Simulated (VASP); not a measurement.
Data:

```xyz
5
Lattice="2.5933 0.0000 0.0000 -0.8644 2.4449 0.0000 0.0000 0.0000 25.4108" Properties=species:S:1:pos:R:3 pbc="T T T"
V      0.8644     1.2225     8.4706
V      0.0000     0.0000    10.5880
V      0.8644     1.2225    12.7054
V      0.0000     0.0000    14.8228
V      0.8644     1.2225    16.9402
```

Method: PBE GGA, VASP's PBE PAW potentials (set 64) (plane waves; VASP 6.6.1). Settings: PREC = Normal, EDIFF = 1E-5, 400 eV cut-off, 11×11×1 Γ-centred mesh, first-order Methfessel-Paxton smearing of 0.10 eV, potentials V_sv.

Task: The ions are relaxed. Predict the relaxed structure.

Result: 
```xyz
5
Lattice="2.5933 0.0000 0.0000 -0.8644 2.4449 0.0000 0.0000 0.0000 25.4108" Properties=species:S:1:pos:R:3 pbc="T T T"
V      0.8644     1.2225     8.5930
V      0.0000     0.0000    10.5873
V      0.8644     1.2225    12.7054
V      0.0000     0.0000    14.8235
V      0.8644     1.2225    16.8178
```

Task: How much energy does the relaxation gain?

Result: The energy (σ→0) changes by -11.0 meV/atom, in 9 ionic steps.

```json
[
 {"step": "1", "E(σ→0) (eV)": "-43.0005", "max force (eV/Å)": "0.416", "pressure (GPa)": "-3.14", "volume (Å³)": "161.11"},
 {"step": "2", "E(σ→0) (eV)": "-43.0252", "max force (eV/Å)": "0.324", "pressure (GPa)": "-2.82", "volume (Å³)": "161.11"},
 {"step": "3", "E(σ→0) (eV)": "-43.0434", "max force (eV/Å)": "0.150", "pressure (GPa)": "-2.33", "volume (Å³)": "161.11"},
 {"step": "4", "E(σ→0) (eV)": "-43.0444", "max force (eV/Å)": "0.128", "pressure (GPa)": "-2.16", "volume (Å³)": "161.11"},
 {"step": "5", "E(σ→0) (eV)": "-43.0444", "max force (eV/Å)": "0.108", "pressure (GPa)": "-2.17", "volume (Å³)": "161.11"},
 {"step": "6", "E(σ→0) (eV)": "-43.0471", "max force (eV/Å)": "0.097", "pressure (GPa)": "-2.07", "volume (Å³)": "161.11"},
 {"step": "7", "E(σ→0) (eV)": "-43.0528", "max force (eV/Å)": "0.062", "pressure (GPa)": "-1.70", "volume (Å³)": "161.11"},
 {"step": "8", "E(σ→0) (eV)": "-43.0545", "max force (eV/Å)": "0.040", "pressure (GPa)": "-0.92", "volume (Å³)": "161.11"},
 {"step": "9", "E(σ→0) (eV)": "-43.0553", "max force (eV/Å)": "0.024", "pressure (GPa)": "-1.19", "volume (Å³)": "161.11"}
]
```

The cell is a thin slab with vacuum, built from V (bcc): (110) face. The run is not spin-polarised, so no magnetic state was tried.
